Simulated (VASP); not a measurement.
These are MS2 meta-GGA, VASP's PBE PAW potentials (set 64) (plane waves; VASP) values and carry that method's errors.

VASP ran on this input.

### KPOINTS
```
Automatic mesh
0
Gamma
7 7 2
0 0 0
```

### INCAR
```
SYSTEM = WSe2
PREC = Accurate
ENCUT = 520
EDIFF = 1E-6
NELM = 100
ALGO = Normal
LREAL = .FALSE.
LASPH = .TRUE.
ISMEAR = 0
SIGMA = 0.05
METAGGA = MS2
LMIXTAU = .TRUE.
LMAXMIX = 6
LWAVE = .FALSE.
LCHARG = .FALSE.
IBRION = 2
ISIF = 3
NSW = 60
EDIFFG = -0.02
```

POSCAR:
```
WSe2
1
    1.6354512478    -2.8326843327    -0.0000000000
    1.6354512478     2.8326843327    -0.0000000000
   -0.0000000000    -0.0000000000    13.0221052421
W Se
2 4
Direct
  0.3333330000   0.6666670000   0.2500000000
  0.6666670000   0.3333330000   0.7500000000
  0.3333330000   0.6666670000   0.8789137139
  0.6666670000   0.3333330000   0.3789137139
  0.6666670000   0.3333330000   0.1210862861
  0.3333330000   0.6666670000   0.6210862861
```

POTCAR, in this order: W_sv Se (PBE.64 set). Program: vasp_std.

The resulting files:

### OUTCAR
```
 ion  position               nearest neighbor table
   1  0.333  0.667  0.250-   4 2.53   5 2.53   4 2.53   5 2.53   4 2.53   5 2.53
   2  0.667  0.333  0.750-   3 2.53   6 2.53   3 2.53   6 2.53   3 2.53   6 2.53
   3  0.333  0.667  0.879-   2 2.53   2 2.53   2 2.53
   4  0.667  0.333  0.379-   1 2.53   1 2.53   1 2.53
   5  0.667  0.333  0.121-   1 2.53   1 2.53   1 2.53
   6  0.333  0.667  0.621-   2 2.53   2 2.53   2 2.53
  LATTYP: Found a hexagonal cell.
 ALAT       =     3.2709022169
 C/A-ratio  =     3.9811967398
 Subroutine PRICEL returns:
 Original cell was already a primitive cell.
 Subroutine GETGRP returns: Found 24 space group operations
The static configuration has the point symmetry D_3d.
 The point group associated with its full space group is D_6h.
The dynamic configuration has the point symmetry D_3d.
 Subroutine INISYM returns: Found 24 space group operations
 Subroutine IBZKPT returns following result:
 Found     16 irreducible k-points:

 Following reciprocal coordinates:
            Coordinates               Weight
  0.000000  0.000000  0.000000      1.000000
  0.142857  0.000000  0.000000      6.000000
  0.285714  0.000000  0.000000      6.000000
  0.428571  0.000000  0.000000      6.000000
  0.142857  0.142857  0.000000      6.000000
  0.285714  0.142857  0.000000     12.000000
  0.428571  0.142857  0.000000      6.000000
  0.285714  0.285714  0.000000      6.000000
  0.000000  0.000000  0.500000      1.000000
  0.142857  0.000000  0.500000      6.000000
  0.285714  0.000000  0.500000      6.000000
  0.428571  0.000000  0.500000      6.000000
  0.142857  0.142857  0.500000      6.000000
  0.285714  0.142857  0.500000     12.000000
  0.428571  0.142857  0.500000      6.000000
  0.285714  0.285714  0.500000      6.000000
   k-points           NKPTS =     16   k-points in BZ     NKDIM =     16   number of bands    NBANDS=     31
   number of dos      NEDOS =    301   number of ions     NIONS =      6
...
```

File OSZICAR:
```
...
DAV:  10    -0.131878890041E+02   -0.82858E-05   -0.10728E-06   650   0.943E-03    0.169E-03
DAV:  11    -0.131878866189E+02    0.23852E-05   -0.97600E-08   531   0.239E-03    0.139E-03
DAV:  12    -0.131878873164E+02   -0.69752E-06   -0.53398E-08   531   0.194E-03
   6 F= -.13187887E+02 E0= -.13187887E+02  d E =-.604103E-02
       N       E                     dE             d eps       ncg     rms          rms(c)
DAV:   1    -0.132854551947E+02   -0.97569E-01   -0.59080E+00   992   0.160E+01    0.211E+00
DAV:   2    -0.132184923056E+02    0.66963E-01   -0.76387E-01  1153   0.554E+00    0.992E-01
DAV:   3    -0.132028210502E+02    0.15671E-01   -0.53361E-02  1152   0.135E+00    0.552E-01
DAV:   4    -0.132001917309E+02    0.26293E-02   -0.16391E-02  1121   0.730E-01    0.223E-01
DAV:   5    -0.132009091147E+02   -0.71738E-03   -0.43432E-03  1077   0.569E-01    0.166E-01
DAV:   6    -0.132013270302E+02   -0.41792E-03   -0.23718E-03  1006   0.463E-01    0.662E-02
DAV:   7    -0.132009507013E+02    0.37633E-03   -0.12214E-03  1034   0.337E-01    0.214E-02
DAV:   8    -0.132009976797E+02   -0.46978E-04   -0.43687E-05  1174   0.591E-02    0.857E-03
DAV:   9    -0.132009949883E+02    0.26913E-05   -0.15795E-05  1020   0.303E-02    0.507E-03
DAV:  10    -0.132010232978E+02   -0.28309E-04   -0.10052E-05   927   0.275E-02    0.507E-03
DAV:  11    -0.132010163066E+02    0.69912E-05   -0.46938E-07   692   0.593E-03    0.388E-03
DAV:  12    -0.132010198998E+02   -0.35932E-05   -0.91559E-07   650   0.803E-03    0.880E-04
DAV:  13    -0.132010156874E+02    0.42124E-05   -0.19341E-07   559   0.342E-03    0.105E-03
DAV:  14    -0.132010168880E+02   -0.12006E-05   -0.48416E-08   531   0.162E-03    0.824E-04
DAV:  15    -0.132010173081E+02   -0.42007E-06   -0.14594E-08   538   0.101E-03
   7 F= -.13201017E+02 E0= -.13201017E+02  d E =-.191710E-01
       N       E                     dE             d eps       ncg     rms          rms(c)
DAV:   1    -0.135347979563E+02   -0.33378E+00   -0.23183E+01   992   0.316E+01    0.427E+00
DAV:   2    -0.132806658780E+02    0.25413E+00   -0.31137E+00  1169   0.111E+01    0.200E+00
DAV:   3    -0.132181564948E+02    0.62509E-01   -0.22832E-01  1145   0.272E+00    0.114E+00
DAV:   4    -0.132062777534E+02    0.11879E-01   -0.60747E-02  1135   0.138E+00    0.462E-01
DAV:   5    -0.132083386189E+02   -0.20609E-02   -0.18506E-02  1063   0.114E+00    0.318E-01
DAV:   6    -0.132090394488E+02   -0.70083E-03   -0.66307E-03  1020   0.766E-01    0.624E-02
DAV:   7    -0.132091408663E+02   -0.10142E-03   -0.31672E-03  1090   0.513E-01    0.386E-02
DAV:   8    -0.132093732030E+02   -0.23234E-03   -0.16841E-04  1118   0.114E-01    0.163E-02
DAV:   9    -0.132094576303E+02   -0.84427E-04   -0.10213E-04  1169   0.706E-02    0.127E-02
DAV:  10    -0.132095065736E+02   -0.48943E-04   -0.19946E-05  1111   0.395E-02    0.124E-02
DAV:  11    -0.132094874331E+02    0.19141E-04   -0.33585E-06   968   0.148E-02    0.690E-03
DAV:  12    -0.132094992727E+02   -0.11840E-04   -0.76328E-06  1050   0.207E-02    0.340E-03
DAV:  13    -0.132094974448E+02    0.18278E-05   -0.24476E-07   601   0.424E-03    0.253E-03
DAV:  14    -0.132094968214E+02    0.62338E-06   -0.43762E-07   573   0.448E-03
   8 F= -.13209497E+02 E0= -.13209497E+02  d E =-.276505E-01
       N       E                     dE             d eps       ncg     rms          rms(c)
DAV:   1    -0.133156770350E+02   -0.10618E+00   -0.44687E+00  1055   0.162E+01    0.295E+00
DAV:   2    -0.132384046813E+02    0.77272E-01   -0.76580E-01  1215   0.571E+00    0.101E+00
DAV:   3    -0.132063680436E+02    0.32037E-01   -0.10314E-01  1183   0.155E+00    0.435E-01
DAV:   4    -0.132075146991E+02   -0.11467E-02   -0.17622E-02  1172   0.772E-01    0.387E-01
DAV:   5    -0.132105881951E+02   -0.30735E-02   -0.45300E-03  1130   0.525E-01    0.245E-01
DAV:   6    -0.132118947430E+02   -0.13065E-02   -0.29240E-03  1027   0.453E-01    0.898E-02
DAV:   7    -0.132118748314E+02    0.19912E-04   -0.11335E-03  1055   0.301E-01    0.387E-02
DAV:   8    -0.132119442982E+02   -0.69467E-04   -0.38632E-05  1204   0.520E-02    0.300E-02
DAV:   9    -0.132120942052E+02   -0.14991E-03   -0.77116E-05  1083   0.649E-02    0.105E-02
DAV:  10    -0.132121606672E+02   -0.66462E-04   -0.27210E-05   997   0.418E-02    0.564E-03
DAV:  11    -0.132121417023E+02    0.18965E-04   -0.37871E-06   983   0.169E-02    0.560E-03
DAV:  12    -0.132121704284E+02   -0.28726E-04   -0.14732E-05   955   0.304E-02    0.149E-03
DAV:  13    -0.132121650976E+02    0.53308E-05   -0.28519E-07   664   0.440E-03    0.941E-04
DAV:  14    -0.132121682910E+02   -0.31934E-05   -0.10944E-07   573   0.296E-03    0.542E-04
DAV:  15    -0.132121664843E+02    0.18067E-05   -0.19902E-08   552   0.116E-03    0.674E-04
DAV:  16    -0.132121660441E+02    0.44024E-06   -0.12076E-08   538   0.104E-03
   9 F= -.13212166E+02 E0= -.13212166E+02  d E =-.266922E-02
       N       E                     dE             d eps       ncg     rms          rms(c)
DAV:   1    -0.132155179207E+02   -0.33514E-02   -0.13391E-01  1048   0.278E+00    0.513E-01
DAV:   2    -0.132129342125E+02    0.25837E-02   -0.21418E-02  1192   0.969E-01    0.170E-01
DAV:   3    -0.132120691921E+02    0.86502E-03   -0.27258E-03  1228   0.266E-01    0.745E-02
DAV:   4    -0.132121028485E+02   -0.33656E-04   -0.51704E-04  1166   0.132E-01    0.694E-02
DAV:   5    -0.132122230484E+02   -0.12020E-03   -0.14426E-04  1178   0.904E-02    0.418E-02
DAV:   6    -0.132122646648E+02   -0.41616E-04   -0.82550E-05  1020   0.727E-02    0.125E-02
DAV:   7    -0.132122782775E+02   -0.13613E-04   -0.31067E-05  1055   0.496E-02    0.734E-03
DAV:   8    -0.132122781016E+02    0.17588E-06   -0.19421E-06   808   0.131E-02
  10 F= -.13212278E+02 E0= -.13212278E+02  d E =-.278128E-02
       N       E                     dE             d eps       ncg     rms          rms(c)
DAV:   1    -0.132009419643E+02    0.11336E-01   -0.15156E+00  1034   0.671E+00    0.785E-01
DAV:   2    -0.132119571765E+02   -0.11015E-01   -0.10728E-01  1034   0.206E+00    0.373E-01
DAV:   3    -0.132109379460E+02    0.10192E-02   -0.54763E-03  1167   0.461E-01    0.329E-01
DAV:   4    -0.132110199035E+02   -0.81958E-04   -0.54459E-04  1155   0.126E-01    0.253E-01
DAV:   5    -0.132110604232E+02   -0.40520E-04   -0.10816E-03  1083   0.233E-01    0.105E-01
DAV:   6    -0.132111978937E+02   -0.13747E-03   -0.71719E-04  1013   0.227E-01    0.295E-02
DAV:   7    -0.132112722454E+02   -0.74352E-04   -0.19756E-04  1048   0.128E-01    0.139E-02
DAV:   8    -0.132112989304E+02   -0.26685E-04   -0.24492E-05  1069   0.423E-02    0.593E-03
DAV:   9    -0.132113011752E+02   -0.22448E-05   -0.87930E-06  1019   0.222E-02    0.379E-03
DAV:  10    -0.132113037900E+02   -0.26148E-05   -0.11255E-06   701   0.855E-03    0.142E-03
DAV:  11    -0.132113040229E+02   -0.23294E-06   -0.24513E-07   580   0.339E-03
  11 F= -.13211304E+02 E0= -.13211304E+02  d E =0.974079E-03
       N       E                     dE             d eps       ncg     rms          rms(c)
DAV:   1    -0.132115670274E+02   -0.26324E-03   -0.49252E-01  1041   0.381E+00    0.423E-01
DAV:   2    -0.132134865305E+02   -0.19195E-02   -0.34436E-02  1041   0.116E+00    0.201E-01
DAV:   3    -0.132133432838E+02    0.14325E-03   -0.18145E-03  1146   0.276E-01    0.183E-01
DAV:   4    -0.132133818896E+02   -0.38606E-04   -0.16396E-04  1211   0.702E-02    0.143E-01
DAV:   5    -0.132134202287E+02   -0.38339E-04   -0.34350E-04  1048   0.133E-01    0.584E-02
DAV:   6    -0.132134951792E+02   -0.74951E-04   -0.20208E-04  1006   0.121E-01    0.178E-02
DAV:   7    -0.132134997920E+02   -0.46128E-05   -0.37386E-05  1034   0.542E-02    0.572E-03
DAV:   8    -0.132135051431E+02   -0.53511E-05   -0.30508E-06   945   0.138E-02    0.311E-03
DAV:   9    -0.132135076389E+02   -0.24957E-05   -0.20612E-06   813   0.112E-02    0.169E-03
DAV:  10    -0.132135066592E+02    0.97970E-06   -0.33542E-07   573   0.468E-03
  12 F= -.13213507E+02 E0= -.13213507E+02  d E =-.122856E-02
```

File OUTCAR:
```
------------------------ aborting loop because EDIFF is reached ----------------------------------------
  FORCE on cell =-STRESS in cart. coord.  units (eV):
  Direction    XX          YY          ZZ          XY          YZ          ZX
  --------------------------------------------------------------------------------------
  Total       -0.0370137     -0.0370137      0.0688678      0.0000000     -0.0000000      0.0000000
  in kB       -0.4575852     -0.4575851      0.8513852      0.0000000     -0.0000000      0.0000000
  external PRESSURE =      -0.0212617 kB  Pullay stress =       0.0000000 kB
  volume of cell :      129.60
      direct lattice vectors                 reciprocal lattice vectors
     1.642920259 -2.845621035  0.000000000     0.304336134 -0.175708569  0.000000000
     1.642920259  2.845621035  0.000000000     0.304336134  0.175708569  0.000000000
    -0.000000000 -0.000000000 13.860447475    -0.000000000  0.000000000  0.072147743
 POSITION                                       TOTAL-FORCE (eV/Angst)
 -----------------------------------------------------------------------------------
      1.64292      0.94854      3.46511         0.000000      0.000000     -0.000000
      1.64292     -0.94854     10.39534        -0.000000     -0.000000     -0.000000
      1.64292      0.94854     12.06334         0.000000      0.000000      0.000249
      1.64292     -0.94854      5.13312        -0.000000     -0.000000      0.000249
      1.64292     -0.94854      1.79710        -0.000000      0.000000     -0.000249
      1.64292      0.94854      8.72733         0.000000     -0.000000     -0.000249
 -----------------------------------------------------------------------------------
    total drift:                               -0.000000      0.001069     -0.000035
  FREE ENERGIE OF THE ION-ELECTRON SYSTEM (eV)
  ---------------------------------------------------
  free  energy   TOTEN  =       -13.2135066592 eV

  energy  without entropy=      -13.2135066592  energy(sigma->0) =      -13.21350666

 reached required accuracy - stopping structural energy minimisation
```
(Selected blocks of OUTCAR.)

**CONTCAR**
```
WSe2
   1.00000000000000
     1.6429202585769060   -2.8456210348256432    0.0000000000000000
     1.6429202585769060    2.8456210348256432    0.0000000000000000
    -0.0000000000000000   -0.0000000000000000   13.8604474750495044
  W               Se
     2     4
Direct
     0.3333330000000032    0.6666669999999968    0.2500000000000000
     0.6666669999999968    0.3333330000000032    0.7500000000000000
     0.3333330000000032    0.6666669999999968    0.8703429957136956
     0.6666669999999968    0.3333330000000032    0.3703429957136953
     0.6666669999999968    0.3333330000000032    0.1296570042863046
     0.3333330000000032    0.6666669999999968    0.6296570042863044
```

### OUTCAR
```
 val. band max:        5.1747507362   @ k =   0.0000   0.0000   0.0000

 cond. band min:       6.6941952817   @ k =   0.1429   0.1429   0.0000


 Fermi energy:         5.5203076014

 k-point     1 :       0.0000    0.0000    0.0000
  band No.  band energies     occupation
      1     -68.8861      2.00000
      2     -68.8861      2.00000
      3     -33.1386      2.00000
      4     -33.1386      2.00000
      5     -33.0141      2.00000
      6     -33.0140      2.00000
      7     -33.0140      2.00000
      8     -33.0140      2.00000
      9     -10.0765      2.00000
     10      -9.9717      2.00000
     11      -8.8135      2.00000
     12      -8.6301      2.00000
     13      -1.6360      2.00000
     14      -1.0255      2.00000
     15       2.0350      2.00000
     16       2.6715      2.00000
     17       2.6715      2.00000
     18       2.6775      2.00000
     19       2.6775      2.00000
     20       3.6462      2.00000
     21       3.8147      2.00000
     22       3.8148      2.00000
     23       3.8336      2.00000
     24       3.8337      2.00000
     25       4.3631      2.00000
     26       5.1748      2.00000
     27       8.2553      0.00000
     28       8.2553      0.00000
     29       8.2760      0.00000
     30       8.2761      0.00000
     31       8.3309      0.00000

 k-point     2 :       0.1429    0.0000    0.0000
  band No.  band energies     occupation
      1     -68.8840      2.00000
      2     -68.8840      2.00000
      3     -33.1293      2.00000
      4     -33.1293      2.00000
      5     -33.0612      2.00000
      6     -33.0612      2.00000
      7     -33.0250      2.00000
      8     -33.0250      2.00000
      9      -9.7668      2.00000
     10      -9.6633      2.00000
     11      -8.6525      2.00000
     12      -8.4833      2.00000
     13      -1.2473      2.00000
     14      -0.6408      2.00000
     15       1.7067      2.00000
     16       1.8196      2.00000
     17       1.8393      2.00000
...
```

Energy and stress use the plane-wave basis of the starting cell. Unless said otherwise, spin-orbit coupling is left out, though it shifts the bands of the heavy elements here. The band edges printed are those on the 7×7×2 mesh, which misses the K point, where WSe2 has competing band edges, so they don't settle the gap or where it lies.

The compound is WSe2 in the 2H layered structure. This run relaxes it. Symmetry was kept, so distortions that lower it aren't found. The start is the result of an earlier pass.
